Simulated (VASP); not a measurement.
# BiN: band edges, masses and strain, part 3 of 3

Aim: the gap of BiN, the masses at its band edges and their response to strain. The cell is generated by rule, not measured, and may not be a known phase.

VASP 6.6.1, plane waves and PAW; the level of theory is named at each step.

Still holding for the runs below: The k-mesh is coarse for a metal.

So far. Step 3 (Bands on a dense mesh): At 19.5 GPa the cell is away from the equilibrium volume of this level: left free, it would expand. Step 5 (Orbitals for bands with HSE06): The run ends at a pressure of 26.56 GPa.

The structure was built from a prototype and need not be the compound's stable phase.

## 6. Bands with HSE06

This step: HSE06; plane waves and PAW (Bi_d, N); invented cell (VASP 6.6.1).

A quarter of screened exact exchange corrects much of the semilocal gap error; its cost forces a coarser mesh.

The input, INCAR:

```
SYSTEM = BiN
PREC = Accurate
ENCUT = 520
EDIFF = 1E-06
NELM = 100
ISMEAR = 0
SIGMA = 0.02
LREAL = .FALSE.
ALGO = Normal
LHFCALC = .TRUE.
AEXX = 0.25
GGA = PE
HFSCREEN = 0.2
LASPH = .TRUE.
NBANDS = 16
PRECFOCK = Fast
LORBIT = 11
LWAVE = .FALSE.
LCHARG = .FALSE.
KPAR = 4
ISIF = 2
```

The input, POSCAR:

```
BiN
1.0
    3.0189600000      0.0000000000      0.0000000000
    0.0000000000      3.0189600000      0.0000000000
    0.0000000000      0.0000000000      3.0189600000
Bi N
1 1
Direct
    0.0000000000      0.0000000000      0.0000000000
    0.5000000000      0.5000000000      0.5000000000
```

The input, KPOINTS:

```
Automatic mesh
0
Gamma
6 6 6
0 0 0
```

The input, KPOINTS_OPT:

```
Line mode
8
Line-mode
Reciprocal
  0.00000000   0.00000000   0.00000000 GAMMA
  0.00000000   0.50000000   0.00000000 X

  0.00000000   0.50000000   0.00000000 X
  0.50000000   0.50000000   0.00000000 M

  0.50000000   0.50000000   0.00000000 M
  0.00000000   0.00000000   0.00000000 GAMMA

  0.00000000   0.00000000   0.00000000 GAMMA
  0.50000000   0.50000000   0.50000000 R

  0.50000000   0.50000000   0.50000000 R
  0.00000000   0.50000000   0.00000000 X

  0.50000000   0.50000000   0.00000000 M
  0.50000000   0.50000000   0.50000000 R
```

The projector-augmented-wave data sets are Bi_d and N (PBE family, release 64).

The WAVECAR or CHGCAR of an earlier step is read.

Started as:

```
> mpirun -np 4 vasp_std
```

What it wrote:

```text
[banner, memory and clock lines left out]
running    4 mpi-ranks, on    1 nodes
 distrk:  each k-point on    1 cores,    4 groups
 distr:  one band on    1 cores,    1 groups

 POSCAR found type information on POSCAR BiN
 POSCAR found :  2 types and       2 ions
 LDA part: xc-table for (Slater+PW92), standard interpolation
 found WAVECAR, reading the header
 POSCAR, INCAR and KPOINTS ok, starting setup
 FFT: planning ... GRIDC
 FFT: planning ... GRID_SOFT
 FFT: planning ... GRID
 reading WAVECAR
 the WAVECAR file was read successfully
 initial charge from wavefunction
 entering main loop
       N       E                     dE             d eps       ncg     rms          rms(c)
DAV:   1    -0.114198150073E+02   -0.11420E+02   -0.48713E-01   848   0.715E+00    0.517E-01
DAV:   2    -0.114265668976E+02   -0.67519E-02   -0.29355E-02   728   0.111E+00    0.339E-01
DAV:   3    -0.114255753657E+02    0.99153E-03   -0.13308E-03   928   0.293E-01    0.197E-01
DAV:   4    -0.114252715562E+02    0.30381E-03   -0.28868E-04   824   0.131E-01    0.114E-01
DAV:   5    -0.114251870981E+02    0.84458E-04   -0.91770E-05   728   0.760E-02    0.639E-02
DAV:   6    -0.114251654960E+02    0.21602E-04   -0.28089E-05   768   0.418E-02    0.364E-02
DAV:   7    -0.114251609627E+02    0.45333E-05   -0.72666E-06   792   0.222E-02    0.216E-02
DAV:   8    -0.114251609398E+02    0.22853E-07   -0.23543E-06   696   0.129E-02
   1 F= -.11425161E+02 E0= -.11424622E+02  d E =-.107864E-02
 Start KPOINTS_OPT (optional k-point list driver)
k-point batch [1-20\48]
       N       E                     dE             ncg
DAV:   1     0.189388156482E+04   -0.92361E+04      664
DAV:   2    -0.177552011848E+04   -0.36694E+04      672
DAV:   3    -0.205763061219E+04   -0.28211E+03      816
DAV:   4    -0.206633089568E+04   -0.87003E+01      872
DAV:   5    -0.206648991966E+04   -0.15902E+00      992
DAV:   6    -0.206649446037E+04   -0.45407E-02      944
DAV:   7    -0.206649459793E+04   -0.13756E-03      936
DAV:   8    -0.206649460074E+04   -0.28117E-05      704
DAV:   9    -0.206649460082E+04   -0.73077E-07      688
[...]
k-point batch [41-48\48]
       N       E                     dE             ncg
DAV:   1     0.113016080104E+05   -0.72106E+04      264
DAV:   2     0.999070962097E+04   -0.13109E+04      328
DAV:   3     0.990727360014E+04   -0.83436E+02      312
DAV:   4     0.990544431480E+04   -0.18293E+01      320
DAV:   5     0.990539589884E+04   -0.48416E-01      344
DAV:   6     0.990539385593E+04   -0.20429E-02      344
DAV:   7     0.990539378373E+04   -0.72198E-04      352
DAV:   8     0.990539378121E+04   -0.25177E-05      264
DAV:   9     0.990539378111E+04   -0.10807E-06      176
```

Run time: 8.3 min. Hardware: 4 MPI ranks of AMD EPYC 9R45, shared host; peak memory 0.99 GiB; 31 min of CPU time.

Parts of OUTCAR (step 6):

```text
   k-points           NKPTS =     20   k-points in BZ     NKDIM =    216   number of bands    NBANDS=     16

   NELECT =      20.0000    total number of electrons

  exchange ACFDT corr.  =         0.00000000  see jH, gK, PRB 81, 115126

 E-fermi :  11.2694

 k-point     1 :       0.0000    0.0000    0.0000
  band No.  band energies     occupation
    ...
      6      -8.4796      2.00000
      7       2.5412      2.00000
      8       8.3540      2.00000
      9       8.3540      2.00000
     10       8.3540      2.00000
     11      19.5420      0.00000
     12      19.5420      0.00000
     13      20.8499      0.00000
     14      20.8499      0.00000
     15      20.8499      0.00000
    ...

  Total        3.4443290      3.4443290      3.4443290      0.0000000     -0.0000000     -0.0000000
  in kB      200.5594512    200.5594512    200.5594512      0.0000000     -0.0000000     -0.0000000
  external PRESSURE =     200.5594512 kB  Pullay stress =       0.0000000 kB

 POSITION                                       TOTAL-FORCE (eV/Angst)
 -----------------------------------------------------------------------------------
      0.00000      0.00000      0.00000         0.000000      0.000000      0.000000
      1.50948      1.50948      1.50948         0.000000      0.000000      0.000000
 -----------------------------------------------------------------------------------
    total drift:                               -0.000003     -0.000002     -0.000002

  FREE ENERGIE OF THE ION-ELECTRON SYSTEM (eV)
  ---------------------------------------------------
  free  energy   TOTEN  =       -11.4251609398 eV

  energy  without entropy=      -11.4240822961  energy(sigma->0) =      -11.42462162

[... 7 parts as in an earlier step ...]

[... 9 further parts left out ...]
```

This step gave:

* SCF cycles: 8
* free energy (TOTEN): -11.43 eV
* energy at zero smearing: -11.42 eV
* Fermi energy: 11.27 eV
* pressure: 20.06 GPa

Electronic bands along the path, in eV, zero at the Fermi level; # counts the bands kept:

```
          point      #1     #2     #3     #4     #5     #6     #7
              Γ   -8.73  -2.92  -2.92  -2.92   8.27   8.27   9.58
0.57 of the way  -11.55  -2.22  -1.84  -1.84   3.83   7.80   7.80
              X  -14.27  -0.95  -0.95  -0.85   0.93   6.41   6.41
0.57 of the way  -12.75  -6.05  -3.91  -0.90   3.41   5.32   8.23
              M  -10.33  -7.95  -7.95  -0.87   5.04   5.04  10.12
0.57 of the way  -10.84  -5.19  -1.79  -0.10   3.25   6.34   8.28
              Γ   -8.73  -2.92  -2.92  -2.92   8.27   8.27   9.58
0.57 of the way  -11.12  -4.72  -4.72  -1.78   2.85   2.85   5.81
              R   -6.93  -3.62  -3.62  -3.62  -2.16  -2.16  -2.16
0.57 of the way  -12.55  -5.28  -2.47  -2.27   1.84   3.23   7.82
              X  -14.27  -0.95  -0.95  -0.85   0.93   6.41   6.41
      jump to M  -10.33  -7.95  -7.95  -0.87   5.04   5.04  10.12
0.43 of the way   -9.52  -6.96  -6.96  -2.10   2.70   2.70   4.36
              R   -6.93  -3.62  -3.62  -3.62  -2.16  -2.16  -2.16
```

Of the projections kept (Bi, N), the largest for each band there; the rest of the weight can lie on other orbitals:

```
point       #1       #2       #3       #4       #5       #6       #7
    Γ  Bi 0.51   N 0.75   N 0.75   N 0.75  Bi 1.00  Bi 1.00  Bi 0.68
    X  Bi 0.93   N 0.94   N 0.94  Bi 0.69   N 0.71  Bi 1.00  Bi 1.00
    M  Bi 1.00  Bi 0.59  Bi 0.59   N 1.00   N 0.55   N 0.55  Bi 1.00
    Γ  Bi 0.51   N 0.75   N 0.75   N 0.75  Bi 1.00  Bi 1.00  Bi 0.68
    R  Bi 1.00   N 0.83   N 0.83   N 0.83  Bi 1.00  Bi 1.00  Bi 1.00
    X  Bi 0.93   N 0.94   N 0.94  Bi 0.69   N 0.71  Bi 1.00  Bi 1.00
```

The electronic bands as a text plot (rows in eV, shown from -8.0 to 8.0 only):

```
    7.7 | *  *     *            ** **               **
    7.0 |     *   *            *                       **  *
    6.3 |  *   ***           **      **                  *
    5.7 |         **      ***  *     **  **        *   **
    5.0 |   *       ******             **                 *
    4.3 |            *   *                 *                *
    3.7 |    *      *     **                          *    *
    3.0 |                    **          **      *****      *
    2.3 |     *    *        *                         *      *
    1.7 |      *  *                                 **       *
    1.0 |       *                          *     **    ***
    0.3 |        *                     **   **     *   **     *
   -0.3 |         *          **      **         *             *
   -1.0 |      **************  *            **  ***   *****
   -1.7 |    **              **    **    **     *     *    *   *
   -2.3 |  ***   * *           ***            **    ** **   *   *
   -3.0 |***                    *****            ***         **
   -3.7 |         * *     **         **    *  ***  *           **
   -4.3 |                      *       **   **  ***   *        *
   -5.0 |          *         **          ***        **        *
   -5.7 |            *                           ***
   -6.3 |           *    *  *                                *
   -7.0 |            **   **                  **            *  **
   -7.7 |             ****                      *         **
         Γ      X      M          Γ            R        X|M     R
```

Of the bands kept, 4 cross the Fermi level on this path.

## 7. Outcome

```
gap, PBEsol                            : none
gap with spin-orbit coupling           : none
gap, HSE06 without spin-orbit coupling : none
```

**Reading.** At this level the bands overlap or touch. Masses were not obtained, since there is no gap at this level. The strain response was not obtained, since there is no gap at this level.

[Lines on the potential files, build, host, timing and source positions are cut from VASP's logs without a mark.]

[Logs are printed without paths, hosts, clocks, repeated set-up lines and the standing remarks that a program may print on its own settings, such as how far it seeks lower states.]

[Hosts, paths, dates, database ids (printed as entryN), source tags and the programs' standing remarks are cut or masked in the printed files.]

[In band tables of VASP the shares of atoms and orbitals are scaled to a sum of 1 inside the atoms' spheres.]
